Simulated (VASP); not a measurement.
Calculation: PBE GGA, VASP's PBE PAW potentials (set 64) (plane waves; VASP 6.6.1).

VASP ran on this input.

**POSCAR**
```
Cs
1.0
 -3.0747876771   3.0747876771   3.0747876771
  3.0747876771  -3.0747876771   3.0747876771
  3.0747876771   3.0747876771  -3.0747876771
Cs
1
Cart
  0.0000000000   0.0000000000   0.0000000000
```

**INCAR**
```
SYSTEM  =  Cs
PREC  =  Normal; ENCUT  =  400; LREAL  =  F
LASPH  =  T
EDIFF  =  1E-5; NELM  =  100; NELMIN  =  4
ALGO  =  Fast; LMAXMIX  =  4
ISMEAR  =  1; SIGMA  =  0.1
GGA  =  PE
IBRION  =  2; NSW  =  20; ISIF  =  2
EDIFFG  =  -0.03
LWAVE  =  F; LCHARG  =  F
```

KPOINTS:
```
K-points
0
Gamma
  10 10 10
0 0 0
```

POTCAR, in this order: Cs_sv (PBE.64 set). Program: vasp_std.

The run wrote:

### OSZICAR
```
       N       E                     dE             d eps       ncg     rms          rms(c)
DAV:   1     0.502301208233E+02    0.50230E+02   -0.25864E+03   752   0.637E+02
DAV:   2     0.372080950318E+01   -0.46509E+02   -0.45581E+02   968   0.116E+02
DAV:   3    -0.786650889319E+00   -0.45075E+01   -0.45041E+01   768   0.433E+01
DAV:   4    -0.844995540356E+00   -0.58345E-01   -0.58341E-01  1416   0.614E+00
DAV:   5    -0.845017031363E+00   -0.21491E-04   -0.21491E-04  1000   0.809E-02    0.131E-01
RMM:   6    -0.845533323381E+00   -0.51629E-03   -0.10667E-03   752   0.203E-01    0.901E-02
RMM:   7    -0.846542884962E+00   -0.10096E-02   -0.43471E-03   752   0.396E-01    0.368E-02
RMM:   8    -0.846601943055E+00   -0.59058E-04   -0.24602E-04   782   0.115E-01    0.715E-03
RMM:   9    -0.846604698639E+00   -0.27556E-05   -0.57295E-05   708   0.420E-02
   1 F= -.84660470E+00 E0= -.84580286E+00  d E =-.846605E+00
```

OUTCAR:
```
------------------------ aborting loop because EDIFF is reached ----------------------------------------
  FORCE on cell =-STRESS in cart. coord.  units (eV):
  Direction    XX          YY          ZZ          XY          YZ          ZX
  --------------------------------------------------------------------------------------
  Total        0.0050731      0.0050731      0.0050731     -0.0000000      0.0000000     -0.0000000
  in kB        0.0699000      0.0699000      0.0699000     -0.0000000      0.0000000     -0.0000000
  external PRESSURE =       0.0699000 kB  Pullay stress =       0.0000000 kB
  volume of cell :      116.28
      direct lattice vectors                 reciprocal lattice vectors
    -3.074787677  3.074787677  3.074787677     0.000000000  0.162612854  0.162612854
     3.074787677 -3.074787677  3.074787677     0.162612854  0.000000000  0.162612854
     3.074787677  3.074787677 -3.074787677     0.162612854  0.162612854  0.000000000
 POSITION                                       TOTAL-FORCE (eV/Angst)
 -----------------------------------------------------------------------------------
      0.00000      0.00000      0.00000        -0.000000      0.000000     -0.000000
 -----------------------------------------------------------------------------------
    total drift:                               -0.000000     -0.000000     -0.000000
  FREE ENERGIE OF THE ION-ELECTRON SYSTEM (eV)
  ---------------------------------------------------
  free  energy   TOTEN  =        -0.8466046986 eV

  energy  without entropy=       -0.8441991919  energy(sigma->0) =       -0.84580286

 reached required accuracy - stopping structural energy minimisation
```
(Selected blocks of OUTCAR.)

File OUTCAR:
```
 val. band max:        0.3956554372   @ k =  -0.3000   0.3000   0.3000

 cond. band min:       0.4479654294   @ k =   0.3000   0.2000   0.0000


 Fermi energy:         0.4362770770

 k-point     1 :       0.0000    0.0000    0.0000
  band No.  band energies     occupation
      1     -23.4383      2.00000
      2     -10.1837      2.00000
      3     -10.1837      2.00000
      4     -10.1837      2.00000
      5      -1.2409      2.00000
      6       2.9112      0.00000
      7       2.9112      0.00000
      8       2.9112      0.00000

 k-point     2 :       0.1000    0.0000    0.0000
  band No.  band energies     occupation
      1     -23.4377      2.00000
      2     -10.1967      2.00000
      3     -10.1879      2.00000
      4     -10.1837      2.00000
      5      -1.1317      2.00000
      6       2.7935      0.00000
      7       2.8034      0.00000
      8       3.0205      0.00000

 k-point     3 :       0.2000    0.0000    0.0000
  band No.  band energies     occupation
      1     -23.4361      2.00000
      2     -10.2304      2.00000
      3     -10.1990      2.00000
      4     -10.1837      2.00000
      5      -0.8192      2.00000
      6       2.4021     -0.00000
      7       2.5408      0.00000
      8       3.3448      0.00000

 k-point     4 :       0.3000    0.0000    0.0000
  band No.  band energies     occupation
      1     -23.4341      2.00000
      2     -10.2711      2.00000
      3     -10.2126      2.00000
      4     -10.1837      2.00000
      5      -0.3522      2.00000
      6       1.9189     -0.00000
      7       2.2948     -0.00000
      8       3.6731      0.00000

 k-point     5 :       0.4000    0.0000    0.0000
  band No.  band energies     occupation
      1     -23.4325      2.00000
      2     -10.3034      2.00000
      3     -10.2235      2.00000
      4     -10.1838      2.00000
      5       0.1671      2.00094
      6       1.5095     -0.00000
      7       2.1284     -0.00000
...
```

Unless said otherwise, spin-orbit coupling is left out, though it shifts the bands of the heavy elements here.

The crystal is Cs in the bcc structure, a metal: the space between the printed valence band maximum and conduction band minimum comes from the discrete k-mesh and is no band gap. It was relaxed first.
